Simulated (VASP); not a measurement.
Consider the following.

```
BaF2
1.0
    0.00000     3.14422     3.14422
    3.14422     0.00000     3.14422
    3.14422     3.14422     0.00000
Ba F
1 2
Direct
  0.00000   0.00000   0.00000
  0.25000   0.25000   0.25000
  0.75000   0.75000   0.75000
```

Calculation: PBE GGA, VASP's PBE PAW potentials (set 64) (plane waves; VASP). Settings: 600 eV cut-off, 6×6×6 Γ-centred mesh, Gaussian smearing of 0.050 eV, potentials Ba_sv F.

Energy and stress use the plane-wave basis of the starting cell.

The ions, cell shape and volume at an external pressure of 30.0 GPa are relaxed. What does this cell relax into?

```
BaF2
1.0
    0.00000     2.85857     2.85857
    2.85857     0.00000     2.85857
    2.85857     2.85857     0.00000
Ba F
1 2
Direct
  0.00000   0.00000   0.00000
  0.25000   0.25000   0.25000
  0.75000   0.75000   0.75000
```
Space group Fm-3m (225), at a tolerance of 0.03 Å.

How do energy and volume change from the first to the last step?

The energy (σ→0) changes by +360.1 meV/atom and the volume by -24.9 %, in 5 ionic steps.

The compound is BaF2 in the fluorite structure. This run relaxes it under an external pressure of 30 GPa. Symmetry was kept, so distortions that lower it aren't found. Nor are the denser phases that BaF2 really takes well below this pressure (cotunnite type, then Ni2In type): the fluorite cell here is a compressed, metastable one.
